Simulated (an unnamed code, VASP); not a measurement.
**BP (BP, zinc blende or diamond type, a = 4.55 A) in two plane-wave programs**

One calculation is typed for both programs; each brings its own data sets. How far apart do they land? The cell is taken from a series of runs on this material, whose earlier steps may have relaxed, scaled, displaced or heated it; both programs get it as it stands.

Calculated with the unnamed code; plane waves, with VASP 6.6.1 beside it; PBE.

## (1) The starting structure

Symmetry: F-43m, No. 216, cubic system. Conventional cell: a = 4.550 Å, b = 4.550 Å, c = 4.550 Å, α = 90.00°, β = 90.00°, γ = 90.00°. Nearest to B lie 4 P at 1.97 Å. Nearest to P lie 4 B at 1.97 Å. Farther neighbours are not listed.

As a file:

```cif
data_structure
_symmetry_space_group_name_H-M 'P 1'
_symmetry_Int_Tables_number 1
_cell_length_a 3.2173
_cell_length_b 3.2173
_cell_length_c 4.5500
_cell_angle_alpha 90.000
_cell_angle_beta 90.000
_cell_angle_gamma 90.000
_cell_volume 47.10
loop_
_atom_site_label
_atom_site_type_symbol
_atom_site_fract_x
_atom_site_fract_y
_atom_site_fract_z
_atom_site_occupancy
B1 B 0.00000 0.00000 0.00000 1
B2 B 0.50000 0.50000 0.50000 1
P3 P 0.50000 0.00000 0.25000 1
P4 P 0.00000 0.50000 0.75000 1
```

## (2) the unnamed code: single point, PBE

The unnamed code runs on its default PAW (the set named soft_2) files.

With cell and atoms fixed, the geometry can't cause a difference; cores, projectors, grids and the points listed under the comparison can.

Input file input.yaml:

```yaml
crystal:
  lattice:
    - [3.2173358544, 0.0, 0.0]
    - [0.0, 3.2173358544, 0.0]
    - [0.0, 0.0, 4.55]
  atoms:
    - { symbol: B, position: [0.0, 0.0, 0.0] }
    - { symbol: P, position: [0.5, 0.0, 0.25] }
    - { symbol: B, position: [0.5, 0.5, 0.5] }
    - { symbol: P, position: [0.0, 0.5, 0.75] }
kpoints:
  mp_grid: { grid: [8, 8, 6] }
hamiltonian:
  xc: pbe
scf:
  occupations: { method: fixed }
  convergence: { dr2_threshold: 1.0e-09 }
output:
  transmission:
    leads: [[0, 0]]
    kpoints: [[0, 0], [0.5, 0], [0.5, 0.5], [0.25, 0]]
    e_range: [-1.92, 4.48]
    de: 0.16
```

Launch:

```sh
$ dft run input.yaml --threads 2 --pin off --max-ram 4096MiB --backend cpu --events-out ev --progress --plain --runs-dir out
```

Numbers of over 12 decimals in the logs are rounded to 6 here.

The log of the run:

```text
Engine: dft, aarch64-unknown-linux-gnu
Pseudopotentials: kind: paw
Pseudopotential: B, paw, valence charge 3, recommended cutoff 420 eV (normal), B.paw
Pseudopotential: P, paw, valence charge 5, recommended cutoff 420 eV (normal), P.paw
Functional definition: PBE
  parameter kappa = 0.804
  parameter beta = 0.066725
  exchange = pbe_x(kappa = kappa, mu = beta*pi^2/3)
  correlation = pbe_c(beta = beta)
Crystal: 4 atoms, lattice volume = 47.098 Å³
Basis set: ecut = 420 eV, 919 PW (Γ)
Bands: 12, of which v1, the nominal top of the filled ones, is band 8 counted from 1 (7 counted from 0)
Symmetry: 16 space group operations
Space group: F-43m (ITA 216), of the structure as read, at distance tolerance 3.6e-5 Å
k-points: 60 of 384 (time reversal used)
Non-local potential: B, projectors of the file, l = 0: 2, l = 1: 2, l = 2: 1
Non-local potential: P, projectors of the file, l = 0: 2, l = 1: 2, l = 2: 2
PAW form: soft (Blöchl's): semilocal exchange-correlation on the pseudo side does not see the compensation charge
PAW one-centre angular grid: B, 110 points (default); XC on 64 Gauss nodes
PAW one-centre angular grid: P, 110 points (default); XC on 64 Gauss nodes
Initial density: superposition of atomic densities (neutral atoms: chi_scale 0, normalization atom), corrected by the library's trained network
Initial wavefunctions: pseudopotential atomic-orbital guess
Functional: x = pbe(κ = 0.804, μ = 0.219515), c = pbe(β = 0.066725)
SCF iter   1: F=—  HF=-1824.892543 eV  |F-HF|=—  |Δ(HF+E_count)|=         —  Δρ=1.37e-3  dr2=6.94e-4  ethr=1.77e-3  ⟨swp⟩=5.0  Hψ=4220  notcnv=0  defer=113
preconditioner: auto → none  [insulator: Δε(μ)=1.247 eV  Ē_g=10.769 eV  n_scr=6 (ndim 8)  ℏωp=21.6 eV  f_vac=0.000  ε∞_Penn≈5.0]
SCF iter   2: F=—  HF=-1824.893056 eV  |F-HF|=—  |Δ(HF+E_count)|=   5.13e-4  Δρ=6.58e-4  dr2=1.50e-4  ethr=4.34e-6  ⟨swp⟩=2.5  Hψ=1796  notcnv=0  defer=120
SCF iter   3: F=—  HF=-1824.893059 eV  |F-HF|=—  |Δ(HF+E_count)|=   2.51e-6  Δρ=3.27e-4  dr2=1.47e-5  ethr=9.38e-7  ⟨swp⟩=2.7  Hψ=1194  notcnv=0  defer=117
SCF iter   4: F=—  HF=-1824.893097 eV  |F-HF|=—  |Δ(HF+E_count)|=   3.78e-5  Δρ=6.45e-5  dr2=2.12e-6  ethr=9.17e-8  ⟨swp⟩=2.0  Hψ=1201  notcnv=0  defer=101
SCF iter   5: F=—  HF=-1824.893095 eV  |F-HF|=—  |Δ(HF+E_count)|=   1.85e-6  Δρ=7.94e-6  dr2=2.76e-8  ethr=1.33e-8  ⟨swp⟩=2.5  Hψ=1199  notcnv=0  defer=95
SCF iter   6: F=—  HF=-1824.893095 eV  |F-HF|=—  |Δ(HF+E_count)|=   4.07e-9  Δρ=1.80e-6  dr2=1.57e-9  ethr=1.73e-10  ⟨swp⟩=2.5  Hψ=1185  notcnv=0  defer=96
SCF iter   7: F=-1824.893095 eV  HF=-1824.893095 eV  |F-HF|=1.64e-11  |Δ(HF+E_count)|=  2.09e-10  Δρ=2.09e-7  dr2=2.32e-11  ethr=6.25e-12  ⟨swp⟩=5.9  Hψ=3529  notcnv=0
SCF 1 converged in 7 iterations: F = -1824.893095 eV  dr2 = 2.32e-11
  greatest PAW one-centre occupation: 0.774 electrons in one spin orbital (limit 2), on the P atom at site 3 (counted from 0), in its partial waves of l = 0
transmission: 8 of 32 steps passed
transmission: 16 of 32 steps passed
transmission: 24 of 32 steps passed
transmission: 32 of 32 steps passed
SCF converged after 7 iterations
Free energy (F): -1824.893095 eV
Harris-Foulkes:  -1824.893095 eV  (|F-HF|=1.64e-11)
Internal energy: -1824.893095 eV  (E = F + TS)
E sigma→0 (E₀):  -1824.893095 eV
Fermi energy:    9.156644 eV
--- Per-component energies (eV) ---
  E_band       = 43.131567
  E_kinetic    = 242.612603
  E_local      = -136.945740  (includes V_loc(G=0)·N_el)
  E_nonlocal   = 89.949478
  E_hartree    = 34.307236
  E_xc         = -189.453813
  E_vxc        = -200.718558  (∫ρ·V_xc dr)
  E_paw        = -1295.885713  (= ΣΔE_a)
  E_vpaw       = -20.380694  (= ΣTr[D̂ρ^β])
  E_aug_tail   = 0.000001  (compensation charges beyond the density's cutoff)
  E_ewald      = -569.477147
  E_smearing   = -0.000000  (= −TS)
  E_closure    = -0.000000  (closes the sum)
  Σ components = -1824.893095   (vs F -1824.893095, Δ=0.00e0)
--- Band table (eV; the first three rows and the last of 60) ---
  k-point 0: bands = [... 4 lower, 5.0723, 9.1566, 9.1566, 9.1566, 10.5082, 10.8255, 12.5489, 12.5489]
  k-point 1: bands = [... 4 lower, 5.2288, 8.5325, 8.5325, 8.5917, 10.4071, 11.3501, 12.2373, 13.3554]
  k-point 2: bands = [... 4 lower, 5.6931, 7.2169, 7.4401, 7.4401, 10.5501, 11.5975, 12.4727, 14.9812]
  k-point 59: bands = [... 4 lower, 3.5311, 3.5311, 3.7356, 3.7356, 14.4837, 14.4837, 15.8975, 15.8975]
--- Transmission ---
  basis      : 89 plane waves across, 8 finite elements along
  points     : 4, as listed
  energies   : 41 from -1.920000 to 4.480000 eV about the Fermi level, 0.160000 eV apart; the leads are filled to 0.625210 eV, and channels, transmission and decay are at 0.640000 eV
  crystal 0  : P2B2, at the sites [0, 0], period 4.5500 Å: whole cells are its period
    offset         : up to 0.0000 Å between an atom of the period and one for which it stands
    channels       : 0.000000e0 a spin
    conductance    : none, the energies end too early or step too widely for 300 K: set another output.transmission.e_range or a lower de, or, where they end at an eighth of basis.ecutwfc, a higher one
    slowest decay  : 0.1824 /Å at (0.0000, 0.0000)
```

Wall time 25 s (2 threads of Arm Neoverse N1, shared host); peak memory 0.31 GiB.

## (3) VASP: single point, PBE

The same cell, functional and mesh now go to VASP, with its own data sets.

Lines of VASP's logs that name or quote its potential files are left out.

Input file INCAR:

```
SYSTEM = BP
PREC = Accurate
ENCUT = 420
EDIFF = 1E-06
NELM = 120
ISMEAR = 0
SIGMA = 0.01
LREAL = .FALSE.
ALGO = Normal
GGA = PE
NBANDS = 14
LORBIT = 11
LWAVE = .FALSE.
LCHARG = .FALSE.
ISIF = 2
LASPH = .TRUE.
GGA_COMPAT = .FALSE.
EFERMI = MIDGAP
```

Input file POSCAR:

```
BP
1.0
    3.2173358544      0.0000000000      0.0000000000
    0.0000000000      3.2173358544      0.0000000000
    0.0000000000      0.0000000000      4.5500000000
B P
2 2
Direct
    0.0000000000      0.0000000000      0.0000000000
    0.5000000000      0.5000000000      0.5000000000
    0.5000000000      0.0000000000      0.2500000000
    0.0000000000      0.5000000000      0.7500000000
```

Input file KPOINTS:

```
Automatic mesh
0
Gamma
8 8 6
0 0 0
```

PAW data sets: B and P (PBE family, release 64).

Launch:

```sh
$ mpirun -np 1 vasp_std
```

The log of the run:

```text
[banner, memory and clock lines left out]
running    1 mpi-ranks, on    1 nodes
 distrk:  each k-point on    1 cores,    1 groups
 distr:  one band on    1 cores,    1 groups

 POSCAR found type information on POSCAR B P
 POSCAR found :  2 types and       4 ions
 LDA part: xc-table for (Slater+PW92), standard interpolation
 POSCAR, INCAR and KPOINTS ok, starting setup
 FFT: planning ... GRIDC
 FFT: planning ... GRID_SOFT
 FFT: planning ... GRID
 WAVECAR not read
 entering main loop
       N       E                     dE             d eps       ncg     rms          rms(c)
DAV:   1     0.277807156579E+02    0.27781E+02   -0.62579E+03  1680   0.867E+02
DAV:   2    -0.251172403531E+02   -0.52898E+02   -0.47980E+02  2400   0.148E+02
DAV:   3    -0.272231403524E+02   -0.21059E+01   -0.20911E+01  2244   0.282E+01
DAV:   4    -0.272412457093E+02   -0.18105E-01   -0.18098E-01  2004   0.318E+00
DAV:   5    -0.272415158108E+02   -0.27010E-03   -0.27005E-03  2202   0.350E-01    0.101E+01
DAV:   6    -0.260480369406E+02    0.11935E+01   -0.16256E+00  2052   0.786E+00    0.559E+00
DAV:   7    -0.258736054776E+02    0.17443E+00   -0.40251E-01  2210   0.380E+00    0.167E+00
DAV:   8    -0.258588480678E+02    0.14757E-01   -0.41672E-02  2058   0.135E+00    0.275E-01
DAV:   9    -0.258595065624E+02   -0.65849E-03   -0.20172E-03  2136   0.310E-01    0.111E-01
DAV:  10    -0.258598140949E+02   -0.30753E-03   -0.31729E-04  1980   0.121E-01    0.352E-02
DAV:  11    -0.258598666497E+02   -0.52555E-04   -0.64964E-05  2082   0.561E-02    0.362E-02
DAV:  12    -0.258598681766E+02   -0.15270E-05   -0.69432E-06  2022   0.166E-02    0.948E-03
DAV:  13    -0.258598679342E+02    0.24242E-06   -0.46039E-07  1266   0.448E-03
   1 F= -.25859868E+02 E0= -.25859868E+02  d E =0.000000E+00
```

Parts of OUTCAR (step 3):

```text
ion  position               nearest neighbor table
   1  0.000  0.000  0.000-   3 1.97   4 1.97   4 1.97   3 1.97
   2  0.500  0.500  0.500-   3 1.97   4 1.97   3 1.97   4 1.97
   3  0.500  0.000  0.250-   1 1.97   2 1.97   2 1.97   1 1.97
   4  0.000  0.500  0.750-   1 1.97   2 1.97   1 1.97   2 1.97

  LATTYP: Found a simple tetragonal cell.
 ALAT       =     3.2173358544
 C/A-ratio  =     1.4142135624

 Subroutine GETGRP returns: Found  8 space group operations
 (whereof  8 operations were pure point group operations)

The static configuration has the point symmetry D_2d.

 Found     60 irreducible k-points:

   k-points           NKPTS =     60   k-points in BZ     NKDIM =     60   number of bands    NBANDS=     14

   dimension x,y,z NGX =    24 NGY =   24 NGZ =   30
   dimension x,y,z NGXF=    48 NGYF=   48 NGZF=   60

   ENCUT  =  420.0 eV  30.87 Ry    5.56 a.u.   5.38  5.38  7.60*2*pi/ulx,y,z

   NELECT =      16.0000    total number of electrons

 k-points in reciprocal lattice and weights: Automatic mesh
   0.00000000  0.00000000  0.00000000       0.003
   0.12500000  0.00000000  0.00000000       0.010
   0.25000000  0.00000000  0.00000000       0.010
   0.37500000  0.00000000  0.00000000       0.010
   0.50000000  0.00000000  0.00000000       0.005
   0.12500000  0.12500000  0.00000000       0.010
   0.25000000  0.12500000  0.00000000       0.021
   0.37500000  0.12500000  0.00000000       0.021
   0.50000000  0.12500000  0.00000000       0.010
[...]
0.50000000  0.37500000  0.50000000       0.010
   0.50000000  0.50000000  0.50000000       0.003

 average (electrostatic) potential at core
       1 -24.9047       2 -24.9047       3 -81.3681       4 -81.3681

 E-fermi :   7.9631

 k-point     1 :       0.0000    0.0000    0.0000
  band No.  band energies     occupation
    ...
      4       3.2539      2.00000
      5       3.2539      2.00000
      6       7.3398      2.00000
      7       7.3398      2.00000
      8       7.3398      2.00000
      9       8.6876      0.00000
     10       9.0061      0.00000
     11      10.7288      0.00000
     12      10.7288      0.00000
     13      10.7288      0.00000
    ...

 k-point     2 :       0.1250    0.0000    0.0000
  band No.  band energies     occupation
    ...
      4       2.3216      2.00000
      5       3.4090      2.00000
      6       6.2197      2.00000
      7       6.5855      2.00000
      8       7.2426      2.00000
      9       8.9886      0.00000
     10      10.3407      0.00000
     11      10.9154      0.00000
     12      11.1342      0.00000
     13      11.4656      0.00000
    ...

 k-point     3 :       0.2500    0.0000    0.0000
  band No.  band energies     occupation
    ...
      4       1.1672      2.00000
      5       3.8605      2.00000
      6       4.2973      2.00000
      7       5.0694      2.00000
      8       6.9009      2.00000
      9       9.4947      0.00000
     10      11.4756      0.00000
     11      11.7869      0.00000
     12      12.4099      0.00000
     13      13.3272      0.00000
    ...

  Total       -0.0977799     -0.0977799     -0.1115580      0.0000000      0.0000000      0.0000000
  in kB       -3.3262594     -3.3262594     -3.7949607      0.0000000      0.0000000      0.0000000
  external PRESSURE =      -3.4824932 kB  Pullay stress =       0.0000000 kB

  energy-cutoff  :      420.00
  volume of cell :       47.10
      direct lattice vectors                 reciprocal lattice vectors
     3.217335854  0.000000000  0.000000000     0.310816168  0.000000000  0.000000000
     0.000000000  3.217335854  0.000000000     0.000000000  0.310816168  0.000000000
     0.000000000  0.000000000  4.550000000     0.000000000  0.000000000  0.219780220

 POSITION                                       TOTAL-FORCE (eV/Angst)
 -----------------------------------------------------------------------------------
      0.00000      0.00000      0.00000        -0.000000      0.000000      0.000000
      1.60867      1.60867      2.27500        -0.000000      0.000000      0.000000
      1.60867      0.00000      1.13750         0.000000     -0.000000     -0.000000
      0.00000      1.60867      3.41250         0.000000     -0.000000     -0.000000
 -----------------------------------------------------------------------------------
    total drift:                               -0.000000      0.000000      0.000000

  FREE ENERGIE OF THE ION-ELECTRON SYSTEM (eV)
  ---------------------------------------------------
  free  energy   TOTEN  =       -25.8598679342 eV

  energy  without entropy=      -25.8598679342  energy(sigma->0) =      -25.85986793

 total charge
# of ion       s       p       d       tot
------------------------------------------
    1        0.666   1.264   0.000   1.930
    2        0.666   1.264   0.000   1.930
    3        0.993   1.572   0.000   2.564
    4        0.993   1.572   0.000   2.564
--------------------------------------------------
tot          3.317   5.671   0.000   8.988

[... 3 further parts left out ...]
```

The run ends at a pressure of -0.35 GPa.

## (4) Differences

Known differences besides the potentials themselves: fixed occupations in the unnamed code, narrow Gaussian smearing in VASP. Total energies have different zeros and are not compared.

The two programs side by side:

```csv
quantity,unnamed code,VASP,difference
gap on the k mesh (eV),1.250,1.246,+0.004
```

A gap on the mesh is an upper bound, since the band edges may lie between its points.

## (5) Results

```
difference in gap on the k mesh (single point, PBE) : 0.0039 eV
```

In words: The difference in gap on the k mesh is 0.0039 eV (single point, PBE), within the 0.08 eV picked in this series as the mark of a large difference. Such differences can come from data sets, numerical settings and the points named under the comparisons, not from the functional's error against experiment.

[Lines on the potential files, build, host, timing and source positions are cut from VASP's logs without a mark.]

[Logs are printed without paths, hosts, clocks, repeated set-up lines and the standing remarks that a program may print on its own settings, such as how far it seeks lower states.]

[Hosts, paths, dates, database ids (printed as entryN), source tags and the programs' standing remarks are cut or masked in the printed files.]

[VASP runs that did not converge can be left out without a line of their own.]
